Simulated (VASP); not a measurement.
# Cr2B3 (P6/mmm) in VASP: notebook, part 2 of 2

VASP 6.6.1. Earlier steps stand in the parts before.

## (4) Relaxation of cell and atoms, PBE

This run uses another cell than the first one, of 9.97 Å³/atom.

File INCAR:

```
SYSTEM = Cr2B3
PREC = Accurate
ENCUT = 500
EDIFF = 1E-7
ISMEAR = 0
SIGMA = 0.1
LREAL = .FALSE.
LASPH = .TRUE.
NELM = 120
ALGO = Normal
ISIF = 3
LWAVE = .FALSE.
LCHARG = .FALSE.
GGA = PE
IBRION = 2
NSW = 100
EDIFFG = -0.01
GGA_COMPAT = .FALSE.
NELMIN = 4
```

File KPOINTS:

```
regular mesh
0
G
  12 12 10
  0 0 0
```

File POSCAR:

```
Cr2B3
1.0
    3.9910109370      0.0000000000      0.0000000000
   -1.9955054685      3.4563168582      0.0000000000
    0.0000000000      0.0000000000      3.6127107301
Cr B
2 3
Direct
    0.3333333333      0.6666666667      0.0000000000
    0.6666666667      0.3333333333      0.0000000000
    0.5000000000      0.0000000000      0.5000000000
    0.0000000000      0.5000000000      0.5000000000
    0.5000000000      0.5000000000      0.5000000000
```

Potentials or basis: VASP PAW PBE potentials, release 64 (Cr_pv, B).

Command:

```bash
$ cat potpaw_PBE.64/Cr_pv/POTCAR potpaw_PBE.64/B/POTCAR > POTCAR
$ mpirun -np 1 vasp_std > vasp.out
```

OUTCAR:

```text
SYSTEM = Cr2B3
   PREC = Accurate
   ENCUT = 500
   EDIFF = 1E-7
   ISMEAR = 0
   LREAL = .FALSE.
   LASPH = .TRUE.
   NELM = 120
   ISIF = 3
   GGA = PE
   IBRION = 2
   NSW = 100
   EDIFFG = -0.01
   NELMIN = 4

 ion  position               nearest neighbor table
   1  0.333  0.667  0.000-   3 2.14   3 2.14   4 2.14   4 2.14   5 2.14   5 2.14   2 2.30   2 2.30
                             2 2.30
   2  0.667  0.333  0.000-   3 2.14   3 2.14   4 2.14   4 2.14   5 2.14   5 2.14   1 2.30   1 2.30
                             1 2.30
   3  0.500  0.000  0.500-   4 2.00   5 2.00   5 2.00   4 2.00   1 2.14   2 2.14   1 2.14   2 2.14

   4  0.000  0.500  0.500-   3 2.00   3 2.00   5 2.00   5 2.00   1 2.14   2 2.14   1 2.14   2 2.14

   5  0.500  0.500  0.500-   3 2.00   3 2.00   4 2.00   4 2.00   1 2.14   2 2.14   1 2.14   2 2.14

  LATTYP: Found a hexagonal cell.
 ALAT       =     3.9910109370
 C/A-ratio  =     0.9052119343

  Lattice vectors:

 A1 = (   3.9910109370,   0.0000000000,   0.0000000000)
 A2 = (  -1.9955054685,   3.4563168582,   0.0000000000)
 A3 = (   0.0000000000,   0.0000000000,   3.6127107301)

Analysis of symmetry for initial positions (statically):
=====================================================================
 Subroutine PRICEL returns:
 Original cell was already a primitive cell.

 Routine SETGRP: Setting up the symmetry group for a
 hexagonal supercell.

 Subroutine GETGRP returns: Found 24 space group operations
 (whereof 24 operations were pure point group operations)
 out of a pool of 24 trial point group operations.

The static configuration has the point symmetry D_6h.

Analysis of symmetry for dynamics (positions and initial velocities):
=====================================================================
 Subroutine PRICEL returns:
 Original cell was already a primitive cell.

 Routine SETGRP: Setting up the symmetry group for a
 hexagonal supercell.

[... 136 lines left out ...]
   LHFCALC =     F    Hartree Fock is set to
   AEXX    =    0.0000 exact exchange contribution
   IVDW    =     0    specifies the selected vdW correction
   LEPSILON=     F    determine dielectric tensor
   LRPA    =     F    only Hartree local field effects (RPA)
 conjugate gradient relaxation of ions
 non-spin polarized calculation
 Gauss-broadening in eV      SIGMA  =   0.10
  energy-cutoff  :      500.00
  volume of cell :       49.83
 maximum number of plane-waves:      1310
 NGX is ok and might be reduce to    30
   NGX = 15   NGY = 15   NGZ = 13

--------------------------------------- Ionic step        1  -------------------------------------------

 number of electron      33.0000014 magnetization

 Free energy of the ion-electron system (eV)
  ---------------------------------------------------
  ext. energy  EPLUGINS =         0.00000000
  ---------------------------------------------------
  free energy    TOTEN  =       -37.86776722 eV

  energy without entropy =      -37.85614830  energy(sigma->0) =      -37.86195776

------------------------ aborting loop because EDIFF is reached ----------------------------------------

  FORCE on cell =-STRESS in cart. coord.  units (eV):
  Direction    XX          YY          ZZ          XY          YZ          ZX
  --------------------------------------------------------------------------------------
  -------------------------------------------------------------------------------------
  Total       -0.0103865     -0.0103865      0.0902544     -0.0000000      0.0000000      0.0000000
  in kB       -0.3339274     -0.3339274      2.9016773     -0.0000000      0.0000000      0.0000000
  external PRESSURE =       0.7446075 kB  Pullay stress =       0.0000000 kB
[... 65 lines left out ...]
--------------------------------------- Ionic step        3  -------------------------------------------

 number of electron      33.0000015 magnetization

 Free energy of the ion-electron system (eV)
  ---------------------------------------------------
  ext. energy  EPLUGINS =         0.00000000
  ---------------------------------------------------
  free energy    TOTEN  =       -37.86779392 eV

  energy without entropy =      -37.85614243  energy(sigma->0) =      -37.86196817

 E-fermi :   7.1833     XC(G=0): -11.9752

 val. band max:        7.1793740039   @ k =   0.1667   0.0833   0.4000
 cond. band min:       7.1859702120   @ k =   0.2500   0.1667   0.3000
 fundamental gap:      0.0065962081
 Fermi energy:         7.1832641185

 k-point     1 :       0.0000    0.0000    0.0000
  band No.  band energies     occupation
      1     -36.0345      2.00000
      2     -36.0345      2.00000
      3     -35.9372      2.00000
      4     -35.7085      2.00000
      5     -35.2952      2.00000
      6     -35.2952      2.00000
[... 541 lines left out ...]
     19       8.7011      0.00000
     20       9.2057      0.00000

 [... further k-points ...]

------------------------ aborting loop because EDIFF is reached ----------------------------------------

  FORCE on cell =-STRESS in cart. coord.  units (eV):
  Direction    XX          YY          ZZ          XY          YZ          ZX
  --------------------------------------------------------------------------------------
  -------------------------------------------------------------------------------------
  Total       -0.0359645     -0.0359645     -0.0031981     -0.0000000     -0.0000000      0.0000000
  in kB       -1.1557275     -1.1557275     -0.1027713     -0.0000000     -0.0000000      0.0000000
  external PRESSURE =      -0.8047421 kB  Pullay stress =       0.0000000 kB
[... 20 lines left out ...]
  FREE ENERGIE OF THE ION-ELECTRON SYSTEM (eV)
  ---------------------------------------------------
  free  energy   TOTEN  =       -37.8677939152 eV

  energy  without entropy=      -37.8561424304  energy(sigma->0) =      -37.86196817

 reached required accuracy - stopping structural energy minimisation
```

CONTCAR:

```text
Cr2B3
   1.00000000000000
     3.9907372147027136   -0.0000000000000000    0.0000000000000000
    -1.9953686073513568    3.4560798077369728   -0.0000000000000000
     0.0000000000000000    0.0000000000000000    3.6148637966902779
  Cr              B
     2     3
Direct
     0.3333333332999970    0.6666666667000030    0.0000000000000000
     0.6666666667000030    0.3333333332999970    0.0000000000000000
     0.5000000000000000    0.0000000000000000    0.5000000000000000
     0.0000000000000000    0.5000000000000000    0.5000000000000000
     0.5000000000000000    0.5000000000000000    0.5000000000000000

  0.00000000E+00  0.00000000E+00  0.00000000E+00
  0.00000000E+00  0.00000000E+00  0.00000000E+00
  0.00000000E+00  0.00000000E+00  0.00000000E+00
  0.00000000E+00  0.00000000E+00  0.00000000E+00
  0.00000000E+00  0.00000000E+00  0.00000000E+00
```

Run time: 6.1 min. Hardware: 1 thread of AMD EPYC 7R13, shared host; peak memory 0.21 GiB.

What came out:

- Free energy: -37.8678 eV
- Relaxed volume: 9.97 Å³/atom
- Relaxed cell: a = 3.991 Å, b = 3.991 Å, c = 3.615 Å, α = 90.00°, β = 90.00°, γ = 120.00°
- Space group after relaxing (to 0.1 Å): P6/mmm (No. 191)
- Energy gained by relaxing: 0.0 meV/atom
- Ionic steps: 3
- Pressure after relaxing: -0.1 GPa
- Band gap on the k mesh: zero (an odd number of electrons rules out a gap without spin polarisation)

Final structure:
```cif
data_structure
_symmetry_space_group_name_H-M 'P 1'
_symmetry_Int_Tables_number 1
_cell_length_a 3.9907
_cell_length_b 3.9907
_cell_length_c 3.6149
_cell_angle_alpha 90.000
_cell_angle_beta 90.000
_cell_angle_gamma 120.000
_cell_volume 49.86
loop_
_atom_site_label
_atom_site_type_symbol
_atom_site_fract_x
_atom_site_fract_y
_atom_site_fract_z
_atom_site_occupancy
Cr1 Cr 0.33333 0.66667 0.00000 1
Cr2 Cr 0.66667 0.33333 0.00000 1
B1 B 0.50000 0.00000 0.50000 1
B2 B 0.00000 0.50000 0.50000 1
B3 B 0.50000 0.50000 0.50000 1
```

Caveat: the run has no spin polarisation. Spin polarisation is off, so any magnetic state and its effect on volume and gap are missing.
